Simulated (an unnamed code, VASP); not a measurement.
# Cross-check of AlGaAs2 (GaAs/AlAs (001) superlattice, 6 and 6 atomic planes, on GaAs) between VASP and the unnamed code, part 2 of 2

One calculation is typed for both programs; each brings its own data sets. How far apart do they land? Of the first pair: The structure shown is the start of the unnamed-code relaxation below; VASP solves that cell, so the two are compared at the walk's first step.

VASP 6.6.1 and the unnamed code.

So far: Set-up; the unnamed code: relaxation, PBE.

**3. VASP: single point, PBE, start cell, pair 1**

Level of this step: PBE; plane waves and PAW (Ga_d, As, Al) (VASP).

The same cell, functional, mesh and smearing now go to VASP, with its own data sets.

Lines of VASP's logs that name or quote its potential files are left out.

INCAR

```
SYSTEM = AlGaAs2
PREC = Accurate
ENCUT = 400
EDIFF = 1E-06
NELM = 120
ISMEAR = -1
SIGMA = 0.025
LREAL = Auto
ALGO = Normal
GGA = PE
NBANDS = 192
LORBIT = 11
LWAVE = .FALSE.
LCHARG = .FALSE.
ISIF = 2
LASPH = .TRUE.
GGA_COMPAT = .FALSE.
EFERMI = MIDGAP
KPAR = 4
```

POSCAR

```
AlGaAs2
1.0
    8.1175900000      0.0000000000      0.0000000000
    0.0000000000      8.1175900000      0.0000000000
    0.0000000000      0.0000000000     17.2200000000
Ga As Al
12 24 12
Direct
    0.9994222423      0.0013550820      0.0001916376
    0.2520822067      0.2472039115      0.1686527294
    0.2493843616      0.7522922444      0.1673170732
    0.5011709140      0.0015029091      0.0003077816
    0.0015152280      0.9978331007      0.3358013937
    0.4985593015      0.0017739255      0.3343321719
    0.5027107799      0.5032281749      0.0003077816
    0.7499270104      0.7498284589      0.1673693380
    0.7490030908      0.2514662603      0.1673693380
    0.0009731952      0.4989042314      0.9995818815
    0.4999636592      0.5030680288      0.3344599303
    0.0011949359      0.4991752478      0.3364692218
    0.2483372528      0.9953939531      0.0844018583
    0.4992122046      0.2548539653      0.2513472706
    0.5002346756      0.7501364321      0.2506910569
    0.7533516721      0.9974881708      0.0832113821
    0.2513184332      0.9996686209      0.4185075494
    0.5017375847      0.2502097297      0.5844192799
    0.5004317784      0.7525632608      0.5839779326
    0.7474755438      0.0022543637      0.4172996516
    0.2519836552      0.9993113720      0.7509001161
    0.4989042314      0.2509858221      0.9174912892
    0.5013433790      0.7508139731      0.9159175377
    0.7503212160      0.0017616066      0.7509407666
    0.7488059880      0.4999143835      0.0823519164
    0.0020203041      0.7460711862      0.2514808362
    0.9980917982      0.2516140874      0.2501800232
    0.2502097297      0.5035238291      0.0842102207
    0.7494465722      0.4982143715      0.4181881533
    0.9997425344      0.7502103457      0.5840882695
    0.0025253801      0.2502836433      0.5830081301
    0.2494213184      0.4998897456      0.4182171893
    0.7495943993      0.4989781450      0.7502322880
    0.9992005016      0.7491755558      0.9165389082
    0.0005050760      0.2494213184      0.9165389082
    0.2491256641      0.4931759303      0.7510220674
    0.2489162424      0.2472655061      0.5021312427
    0.2460705702      0.7484610580      0.5009698026
    0.9989541231      0.9980917982      0.6678106852
    0.2491256641      0.2543242514      0.8349186992
    0.2507887193      0.7485965662      0.8334727062
    0.5008259841      0.9981287550      0.6656387921
    0.7502226646      0.7487443933      0.4997096400
    0.7482393173      0.2480169607      0.5009581882
    0.5005303298      0.5000991674      0.6675377468
    0.7478081549      0.7490154097      0.8330313589
    0.7508386110      0.2494336373      0.8336875726
    0.0006652221      0.4968592895      0.6680720093
```

KPOINTS

```
Automatic mesh
0
Gamma
2 2 1
0 0 0
```

The projector-augmented-wave data sets are Ga_d, As and Al (PBE family, release 64).

Launch:

```bash
> mpirun -np 8 vasp_std
```

Numbers of over 12 decimals in the logs are rounded to 6 here.

The log of the run:

```text
[banner, memory and clock lines left out]
running    8 mpi-ranks, on    1 nodes
[...]
|                                                                             |
|           W    W    AA    RRRRR   N    N  II  N    N   GGGG   !!!           |
|           W    W   A  A   R    R  NN   N  II  NN   N  G    G  !!!           |
|           W    W  A    A  R    R  N N  N  II  N N  N  G       !!!           |
|           W WW W  AAAAAA  RRRRR   N  N N  II  N  N N  G  GGG   !            |
|           WW  WW  A    A  R   R   N   NN  II  N   NN  G    G                |
|           W    W  A    A  R    R  N    N  II  N    N   GGGG   !!!           |
|                                                                             |
|     For optimal performance we recommend to set                             |
|       NCORE = 2 up to number-of-cores-per-socket                            |
|     NCORE specifies how many cores store one orbital (NPAR=cpu/NCORE).      |
|     This setting can greatly improve the performance of VASP for DFT.       |
|     The default, NCORE=1 might be grossly inefficient on modern             |
|     multi-core architectures or massively parallel machines. Do your        |
|     Unfortunately you need to use the default for GW and RPA                |
|     calculations (for HF NCORE is supported but not extensively tested      |
|     yet).                                                                   |
|                                                                             |

 LDA part: xc-table for (Slater+PW92), standard interpolation
 POSCAR, INCAR and KPOINTS ok, starting setup
[...]
entering main loop
       N       E                     dE             d eps       ncg     rms          rms(c)
DAV:   1     0.256479810607E+04    0.25648E+04   -0.10338E+05  1552   0.154E+03
DAV:   2     0.286619238337E+03   -0.22782E+04   -0.21948E+04  1776   0.404E+02
DAV:   3    -0.164384549851E+03   -0.45100E+03   -0.41920E+03  1872   0.161E+02
DAV:   4    -0.213189033944E+03   -0.48804E+02   -0.47968E+02  2072   0.485E+01
[...]
DAV:  15    -0.210604145461E+03   -0.51359E-05   -0.32079E-05  1992   0.276E-02    0.315E-03
DAV:  16    -0.210604146495E+03   -0.10334E-05   -0.62921E-06  1368   0.164E-02    0.151E-03
DAV:  17    -0.210604146623E+03   -0.12805E-06   -0.19322E-06  1096   0.963E-03
   1 F= -.21060415E+03 E0= -.21060415E+03  d E =-.300598E-07
```

From OUTCAR (step 3):

```text
  Total        2.9619724      2.0485665     -4.3832699     -0.0056168      0.0455233     -0.3225579
  in kB        4.1821944      2.8924994     -6.1890134     -0.0079308      0.0642772     -0.4554397
  external PRESSURE =       0.2952268 kB  Pullay stress =       0.0000000 kB

 POSITION                                       TOTAL-FORCE (eV/Angst)
 -----------------------------------------------------------------------------------
      8.11290      0.01100      0.00330         0.134651     -0.187607     -0.064250
      2.04630      2.00670      2.90420        -0.217698      0.204737     -0.271121
      2.02440      6.10680      2.88120         0.033835     -0.275125      0.159506
      4.06830      0.01220      0.00530        -0.055505     -0.121614      0.109769
      0.01230      8.10000      5.78250        -0.119551      0.136051     -0.325050
      4.04710      0.01440      5.75720         0.041876      0.009901     -0.189764
      4.08080      4.08500      0.00530        -0.303118     -0.074995     -0.002536
      6.08760      6.08680      2.88210         0.137447     -0.123392      0.017335
      6.08010      2.04130      2.88210        -0.020092     -0.100716     -0.149399
      0.00790      4.04990     17.21280         0.013221      0.097970      0.153002
      4.05850      4.08370      5.75940        -0.036456     -0.003972      0.057645
      0.00970      4.05210      5.79400        -0.098621     -0.087909     -0.276730
      2.01590      8.08020      1.45340         0.180123      0.463639     -0.166518
      4.05240      2.06880      4.32820         0.111447     -0.266228      0.036333
[...]
-----------------------------------------------------------------------------------
    total drift:                                0.013571      0.019064      0.013457

  FREE ENERGIE OF THE ION-ELECTRON SYSTEM (eV)
  ---------------------------------------------------
  free  energy   TOTEN  =      -210.6041466229 eV

  energy  without entropy=     -210.6041465928  energy(sigma->0) =     -210.60414661

[... 3 further parts left out ...]
[key lines of the parts left out:]
E-fermi :   4.0182
```

The run ends at a pressure of 0.03 GPa, with forces up to 0.62 eV/Å.

**4. Comparison**

Known differences besides the potentials themselves: the data sets hold 552 valence electrons in the unnamed code (on its default PAW (the set named soft_2) files) and 312 in VASP; the cutoff is 420 eV in the unnamed code and 400 eV in VASP (PREC = Accurate, projectors in real space). Total energies have different zeros and are not compared.

Forces on 10 of the 48 atoms, those with the largest forces and the largest differences (eV/Å; atoms numbered as in POSCAR):

| atom | unnamed code x, y, z | VASP x, y, z |
| --- | --- | --- |
| Ga2 | -0.217, 0.205, -0.269 | -0.218, 0.205, -0.271 |
| As13 | 0.183, 0.457, -0.164 | 0.180, 0.464, -0.167 |
| As15 | -0.036, 0.198, -0.018 | -0.038, 0.200, -0.008 |
| As16 | -0.282, 0.256, 0.185 | -0.283, 0.255, 0.192 |
| As19 | -0.093, -0.376, -0.167 | -0.094, -0.377, -0.163 |
| As22 | 0.129, 0.086, -0.113 | 0.128, 0.086, -0.124 |
| As25 | 0.230, 0.025, 0.229 | 0.236, 0.026, 0.241 |
| As31 | -0.349, -0.170, 0.220 | -0.356, -0.172, 0.220 |
| As36 | 0.120, 0.573, -0.154 | 0.120, 0.579, -0.154 |
| Al40 | 0.124, -0.602, 0.011 | 0.125, -0.606, 0.012 |

The forces differ by 3.4 meV/Å r.m.s., which is 2.0 % of the r.m.s. force of 0.170 eV/Å (both taken over all components).

**5. The unnamed code: relaxation, PBE**

This run makes the geometry at which the two programs are then compared. The cell compared in this pair holds 1126.74 Å³, against 1134.72 Å³ for the pair before.

The structure compared here is the end of the unnamed-code relaxation.

This is the run of step 2 again, met here at its other cell.

**6. VASP: single point, PBE, cell relaxed in part, pair 2**

The same cell, functional, mesh and smearing now go to VASP, with its own data sets.

Edit INCAR of step 3 so:

```diff
@@ -2,3 +2,3 @@
 PREC = Accurate
-ENCUT = 400
+ENCUT = 500
 EDIFF = 1E-06
```

POSCAR

```
AlGaAs2
1.0
    8.1175900000      0.0000000000      0.0000000000
    0.0000000000      8.1175900000      0.0000000000
    0.0000000000      0.0000000000     17.0990130000
Ga As Al
12 24 12
Direct
    0.0000400000      0.9998600000      0.0004300000
    0.2500600000      0.2497700000      0.1674400000
    0.2499100000      0.7498000000      0.1673300000
    0.5000900000      0.9998200000      0.0003400000
    0.0000400000      0.9998100000      0.3344400000
    0.5001100000      0.9998400000      0.3344200000
    0.5001800000      0.4998300000      0.0004200000
    0.7500400000      0.7498600000      0.1674200000
    0.7501000000      0.2498500000      0.1674000000
    0.0001300000      0.4998300000      0.0003500000
    0.5001100000      0.4999800000      0.3343500000
    0.0000800000      0.4998600000      0.3344500000
    0.2500900000      0.9998300000      0.0838800000
    0.5001000000      0.2498900000      0.2509200000
    0.4999600000      0.7499500000      0.2508300000
    0.7500100000      0.9998300000      0.0839100000
    0.2500900000      0.9998000000      0.4183900000
    0.5000300000      0.2497800000      0.5842300000
    0.4999800000      0.7497400000      0.5842200000
    0.7500500000      0.9997100000      0.4184200000
    0.2501000000      0.9998200000      0.7505800000
    0.5000000000      0.2498500000      0.9164100000
    0.5000200000      0.7497700000      0.9164000000
    0.7500600000      0.9997700000      0.7505700000
    0.7501500000      0.4998500000      0.0839100000
    0.0000200000      0.7498300000      0.2509100000
    0.0000500000      0.2498300000      0.2509400000
    0.2501100000      0.4997200000      0.0838900000
    0.7500400000      0.4997600000      0.4183600000
    0.9999900000      0.7497900000      0.5842400000
    0.9999900000      0.2497600000      0.5842100000
    0.2501300000      0.4997700000      0.4183700000
    0.7500500000      0.4998100000      0.7506000000
    0.0000600000      0.7498700000      0.9164400000
    0.9999700000      0.2498000000      0.9164200000
    0.2500400000      0.4997900000      0.7505900000
    0.2500200000      0.2497800000      0.5010800000
    0.2499600000      0.7497400000      0.5010700000
    0.0000800000      0.9997700000      0.6674000000
    0.2499700000      0.2497800000      0.8337400000
    0.2499900000      0.7498000000      0.8337200000
    0.5000600000      0.9997300000      0.6673800000
    0.7499900000      0.7496800000      0.5010900000
    0.7499900000      0.2497500000      0.5010600000
    0.5000800000      0.4997700000      0.6674300000
    0.7500800000      0.7498100000      0.8337500000
    0.7500100000      0.2497700000      0.8337100000
    0.0000100000      0.4997700000      0.6674000000
```

KPOINTS is that of step 3.

Launch:

```bash
> mpirun -np 8 vasp_std
```

The log of the run:

```text
[banner, memory and clock lines left out]
running    8 mpi-ranks, on    1 nodes
[...]
[... a notice as in an earlier step ...]

 LDA part: xc-table for (Slater+PW92), standard interpolation
 POSCAR, INCAR and KPOINTS ok, starting setup
[...]
entering main loop
       N       E                     dE             d eps       ncg     rms          rms(c)
DAV:   1     0.304865927559E+04    0.30487E+04   -0.11499E+05  1560   0.179E+03
DAV:   2     0.439057995541E+03   -0.26096E+04   -0.25302E+04  1696   0.475E+02
DAV:   3    -0.149311146513E+03   -0.58837E+03   -0.54394E+03  1976   0.182E+02
DAV:   4    -0.210391391231E+03   -0.61080E+02   -0.59608E+02  1864   0.549E+01
[...]
DAV:  15    -0.210775556760E+03   -0.33563E-05   -0.26035E-05  1800   0.294E-02    0.307E-03
DAV:  16    -0.210775557886E+03   -0.11261E-05   -0.53105E-06  1360   0.198E-02    0.149E-03
DAV:  17    -0.210775558416E+03   -0.52948E-06   -0.29321E-06  1072   0.726E-03
   1 F= -.21077556E+03 E0= -.21077556E+03  d E =-.829276E-08
```

From OUTCAR (step 6):

```text
  Total        5.4213729      5.4221228      1.2526224     -0.0021786      0.0101503     -0.0014385
  in kB        7.7089387      7.7100051      1.7811704     -0.0030978      0.0144332     -0.0020455
  external PRESSURE =       5.7333714 kB  Pullay stress =       0.0000000 kB

 POSITION                                       TOTAL-FORCE (eV/Angst)
 -----------------------------------------------------------------------------------
      0.00032      8.11645      0.00735        -0.000920      0.000567     -0.005025
      2.02988      2.02753      2.86306         0.000153      0.000652     -0.002655
      2.02867      6.08657      2.86118         0.002283     -0.000088     -0.000653
      4.05953      8.11613      0.00581        -0.002048      0.000859     -0.000922
      0.00032      8.11605      5.71859         0.001284      0.000241     -0.000961
      4.05969      8.11629      5.71825        -0.001697      0.001376     -0.001543
      4.06026      4.05742      0.00718        -0.003647      0.000051     -0.005524
      6.08852      6.08706      2.86272        -0.000217     -0.000534     -0.004482
      6.08900      2.02818      2.86237        -0.001507     -0.000191     -0.001167
      0.00106      4.05742      0.00598        -0.001898      0.000549      0.001355
      4.05969      4.05863      5.71705        -0.002548     -0.000925      0.000109
      0.00065      4.05766      5.71876         0.001196     -0.001591     -0.003642
      2.03013      8.11621      1.43427        -0.000386      0.000817      0.006510
      4.05961      2.02850      4.29048         0.001562     -0.003468     -0.000557
[...]
-----------------------------------------------------------------------------------
    total drift:                                0.000814      0.000121      0.007797

  FREE ENERGIE OF THE ION-ELECTRON SYSTEM (eV)
  ---------------------------------------------------
  free  energy   TOTEN  =      -210.7755584159 eV

  energy  without entropy=     -210.7755584076  energy(sigma->0) =     -210.77555841

[... 1 part as in an earlier step ...]

[... 2 further parts left out ...]
[key lines of the parts left out:]
E-fermi :   4.0929
```

The run ends at a pressure of 0.57 GPa, with forces up to 0.0081 eV/Å.

**7. Differences**

What differs besides the data sets and the points named for the pairs above, as far as they apply: the data sets hold 552 valence electrons in the unnamed code (on its default PAW (the set named soft_2) files) and 312 in VASP; the cutoff is 420 eV in the unnamed code and 500 eV in VASP (PREC = Accurate, projectors in real space); the unnamed code's pressure holds a Pulay correction, VASP's none. Total energies have different zeros and are not compared.

Both answers:

```
              quantity  unnamed  VASP  difference
        pressure (GPa)    0.40   0.57       -0.18
gap on the k mesh (eV)   0.918  0.921      -0.004
```

The largest component of a force difference here is 7 meV/Å. A gap on the mesh is an upper bound, since the band edges may lie between its points.

**8. Summary of results**

* r.m.s. force difference (single point, PBE, start cell, pair 1): 3.4 meV/Å
* difference in gap on the k mesh (single point, PBE, cell relaxed in part, pair 2): -0.0036 eV

What this shows: The r.m.s. force difference is 3.4 meV/Å (single point, PBE, start cell, pair 1), within the 12 meV/Å picked in this series as the mark of a large difference. The data sets hold unlike numbers of valence electrons (552 in the unnamed code and 312 in VASP), so part of the differences may come from the potentials. Such differences can come from data sets, numerical settings and the points named under the comparisons, not from the functional's error against experiment.

[Lines on the potential files, build, host, timing and source positions are cut from VASP's logs without a mark.]

[Logs are printed without paths, hosts, clocks, repeated set-up lines and the standing remarks that a program may print on its own settings, such as how far it seeks lower states.]

[Hosts, paths, dates, database ids (printed as entryN), source tags and the programs' standing remarks are cut or masked in the printed files.]

[VASP runs that did not converge can be left out without a line of their own.]
